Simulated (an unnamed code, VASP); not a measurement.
# W (100) in two plane-wave programs, part 2 of 2

Wanted: the spread between two codes on one cell, functional and k mesh. The cell is taken from a series of runs on this material, whose earlier steps may have relaxed, scaled, displaced or heated it; both programs get it as it stands.

VASP 6.6.1 and the unnamed code.

So far: Starting point; the unnamed code: single point, PBE, spin-orbit coupling; VASP: single point, PBE, spin-orbit coupling.

## Step 3: VASP: single point, PBE, spin-orbit coupling (continued)

Level of this step: PBE, spin-orbit coupling; plane waves and PAW (W) (VASP).

Numbers of over 12 decimals in the logs are rounded to 6 here.

From OUTCAR (step 3):

```text
ion  position               nearest neighbor table
   1  0.000  0.000  0.328-   2 2.74   2 2.74   2 2.74   2 2.74   3 3.16
   2  0.500  0.500  0.385-   3 2.74   3 2.74   3 2.74   3 2.74   1 2.74   1 2.74   1 2.74   1 2.74
                             4 3.16
   3  0.000  0.000  0.443-   2 2.74   4 2.74   2 2.74   4 2.74   2 2.74   4 2.74   2 2.74   4 2.74
                             5 3.16   1 3.16
   4  0.500  0.500  0.500-   3 2.74   5 2.74   3 2.74   5 2.74   3 2.74   5 2.74   3 2.74   5 2.74
                             2 3.16   6 3.16
   5  0.000  0.000  0.557-   4 2.74   6 2.74   4 2.74   6 2.74   4 2.74   6 2.74   4 2.74   6 2.74
                             3 3.16   7 3.16
   6  0.500  0.500  0.615-   5 2.74   5 2.74   5 2.74   5 2.74   7 2.74   7 2.74   7 2.74   7 2.74
                             4 3.16
   7  0.000  0.000  0.672-   6 2.74   6 2.74   6 2.74   6 2.74   5 3.16

  LATTYP: Found a simple tetragonal cell.
 ALAT       =     3.1600000000
 C/A-ratio  =     8.6962025316

 Subroutine GETGRP returns: Found 16 space group operations
 (whereof 16 operations were pure point group operations)

The static configuration has the point symmetry D_4h.

 Found     28 irreducible k-points:

   k-points           NKPTS =     28   k-points in BZ     NKDIM =     28   number of bands    NBANDS=     56

   dimension x,y,z NGX =    24 NGY =   24 NGZ =  210
   dimension x,y,z NGXF=    48 NGYF=   48 NGZF=  420

   ENCUT  =  520.0 eV  38.22 Ry    6.18 a.u.   5.88  5.88 51.09*2*pi/ulx,y,z

   NELECT =      42.0000    total number of electrons

 k-points in reciprocal lattice and weights: Automatic mesh
   0.00000000  0.00000000  0.00000000       0.006
   0.07692308  0.00000000  0.00000000       0.024
   0.15384615  0.00000000  0.00000000       0.024
   0.23076923  0.00000000  0.00000000       0.024
   0.30769231  0.00000000  0.00000000       0.024
   0.38461538  0.00000000  0.00000000       0.024
   0.46153846  0.00000000  0.00000000       0.024
   0.07692308  0.07692308  0.00000000       0.024
   0.15384615  0.07692308  0.00000000       0.047
[...]
0.46153846  0.38461538  0.00000000       0.047
   0.46153846  0.46153846  0.00000000       0.024

 dipolmoment           0.000000      0.000000     -0.000000 electrons x Angstroem

 average (electrostatic) potential at core
       1 -44.9104       2 -44.8438       3 -44.9769       4 -44.8430       5 -44.9769
       6 -44.8438       7 -44.9104

 E-fermi :   0.6834

 k-point     1 :       0.0000    0.0000    0.0000
  band No.  band energies     occupation
    ...
     42       0.3290      0.97192
     43       0.3846      0.95202
     44       0.3846      0.95202
     45       0.5078      0.85273
     46       0.5078      0.85273
     47       0.8934      0.10908
     48       0.8934      0.10908
     49       1.4145      0.00067
     50       1.4145      0.00067
     51       1.4443      0.00050
    ...

 k-point     2 :       0.0769    0.0000    0.0000
  band No.  band energies     occupation
    ...
     40       0.3526      0.96470
     41       0.4029      0.94295
     42       0.4029      0.94295
     43       0.4684      0.89562
     44       0.4684      0.89562
     45       0.6849      0.49620
     46       0.6849      0.49620
     47       1.0490      0.02518
     48       1.0490      0.02518
     49       1.2652      0.00297
    ...

 k-point     3 :       0.1538    0.0000    0.0000
  band No.  band energies     occupation
    ...
     40       0.4368      0.92170
     41       0.5136      0.84530
     42       0.5136      0.84530
     43       0.6814      0.50502
     44       0.6814      0.50502
     45       0.8845      0.11802
     46       0.8845      0.11802
     47       1.3580      0.00117
     48       1.3580      0.00117
     49       1.4647      0.00040
    ...

  Total       -6.4717372     -6.4717372     -4.0833616      0.0000000      0.0000000      0.0000000
  in kB      -37.7868389    -37.7868389    -23.8417170      0.0000000      0.0000000      0.0000000
  external PRESSURE =     -33.1384649 kB  Pullay stress =       0.0000000 kB

  energy-cutoff  :      520.00
  volume of cell :      274.40
      direct lattice vectors                 reciprocal lattice vectors
     3.160000000  0.000000000  0.000000000     0.316455696  0.000000000  0.000000000
     0.000000000  3.160000000  0.000000000     0.000000000  0.316455696  0.000000000
     0.000000000  0.000000000 27.480000000     0.000000000  0.000000000  0.036390102

 POSITION                                       TOTAL-FORCE (eV/Angst)
 -----------------------------------------------------------------------------------
      0.00000      0.00000      9.00000         0.000000     -0.000000      1.529791
      1.58000      1.58000     10.58000         0.000000      0.000000     -1.669279
      0.00000      0.00000     12.16000         0.000000     -0.000000      0.018331
      1.58000      1.58000     13.74000         0.000000     -0.000000      0.000000
      0.00000      0.00000     15.32000        -0.000000     -0.000000     -0.018331
      1.58000      1.58000     16.90000        -0.000000     -0.000000      1.669279
      0.00000      0.00000     18.48000         0.000000     -0.000000     -1.529791
 -----------------------------------------------------------------------------------
    total drift:                               -0.000000      0.000000     -0.000000

  FREE ENERGIE OF THE ION-ELECTRON SYSTEM (eV)
  ---------------------------------------------------
  free  energy   TOTEN  =       -87.5424098085 eV

  energy  without entropy=      -87.3465626626  energy(sigma->0) =      -87.44448624

 vacuum level on the upper side and lower side of the slab         4.915         4.915

 Spin-Orbit-Coupling matrix elements
 Ion:    1  E_soc:     -0.5146058
 Ion:    2  E_soc:     -0.4626918
 Ion:    3  E_soc:     -0.4551065
 Ion:    4  E_soc:     -0.4548482
 Ion:    5  E_soc:     -0.4551065
 Ion:    6  E_soc:     -0.4626918
 Ion:    7  E_soc:     -0.5146058

 total charge
# of ion       s       p       d       tot
------------------------------------------
    1        0.633   0.401   3.963   4.996
    2        0.684   0.701   4.141   5.526
    3        0.681   0.729   4.145   5.555
    4        0.676   0.732   4.170   5.579
    5        0.681   0.729   4.145   5.555
    6        0.684   0.701   4.141   5.526
    7        0.633   0.401   3.963   4.996
--------------------------------------------------
tot          4.671   4.395  28.668  37.734

 magnetization (x)
# of ion       s       p       d       tot
------------------------------------------
    1       -0.000   0.000   0.000  -0.000
    2        0.000   0.000   0.000   0.000
    3        0.000   0.000   0.000   0.000
    4       -0.000   0.000  -0.000  -0.000
    5        0.000   0.000   0.000   0.000
    6        0.000   0.000   0.000   0.000
    7        0.000   0.000   0.000   0.000
--------------------------------------------------
tot         -0.000   0.000   0.000   0.000

 magnetization (y)
# of ion       s       p       d       tot
------------------------------------------
    1       -0.000   0.000   0.000  -0.000
    2        0.000   0.000   0.000   0.000
    3        0.000   0.000   0.000   0.000
    4        0.000  -0.000   0.000  -0.000
    5        0.000   0.000   0.000   0.000
    6        0.000   0.000   0.000   0.000
    7       -0.000   0.000   0.000  -0.000
--------------------------------------------------
tot         -0.000   0.000   0.000  -0.000

 magnetization (z)
# of ion       s       p       d       tot
------------------------------------------
    1       -0.000   0.000  -0.000  -0.000
    2       -0.000   0.000  -0.000  -0.000
    3       -0.000   0.000  -0.000  -0.000
    4        0.000   0.000   0.000   0.000
    5       -0.000   0.000  -0.000  -0.000
    6        0.000   0.000  -0.000  -0.000
    7        0.000  -0.000  -0.000  -0.000
--------------------------------------------------
tot          0.000   0.000  -0.000  -0.000

[... 3 further parts left out ...]
```

## Step 4: Side by side

Known differences besides the potentials themselves: spin-orbit coupling enters by fully relativistic files in the unnamed code and inside the spheres in VASP; the data sets hold 98 valence electrons in the unnamed code (on its fully relativistic PAW (standard-fr) files) and 42 in VASP; the cutoff is 420 eV in the unnamed code and 520 eV in VASP. Total energies have different zeros and are not compared.

Both answers:

| quantity | unnamed code | VASP | difference |
| --- | --- | --- | --- |
| work function, lower of the two faces (eV) | 4.22 | 4.23 | -0.01 |
| work function, higher of the two faces (eV) | 4.22 | 4.23 | -0.01 |

Where the cell holds vacuum, a pressure given here is an average over it and none of the material.

## Step 5: What came out

```yaml
difference_in_work_function_lower_of_the_two_faces_single_point_pbe_spin_orbit_coupling: -0.0095 eV
```

In words: The difference in work function, lower of the two faces is -0.0095 eV (single point, PBE, spin-orbit coupling). The data sets hold unlike numbers of valence electrons (98 in the unnamed code and 42 in VASP), so part of the differences may come from the potentials. How closely two codes agree says nothing of how well the functional describes the real material.

Measured cost of the runs behind these results (SCF, PBE, spin-orbit, W, 7 atoms, k-mesh 13×13×1), on shared hosts:

| program | cutoff | hardware | wall time |
| --- | --- | --- | --- |
| VASP | 520 eV | 2 MPI ranks of AMD EPYC 7R43 (Zen 3) | not given |
| unnamed code | 420 eV | 2 threads of Arm Neoverse N1 | 9.4 min |

[Lines on the potential files, build, host, timing and source positions are cut from VASP's logs without a mark.]

[Logs are printed without paths, hosts, clocks, repeated set-up lines and the standing remarks that a program may print on its own settings, such as how far it seeks lower states.]

[Hosts, paths, dates, database ids (printed as entryN), source tags and the programs' standing remarks are cut or masked in the printed files.]

[VASP runs that did not converge can be left out without a line of their own.]
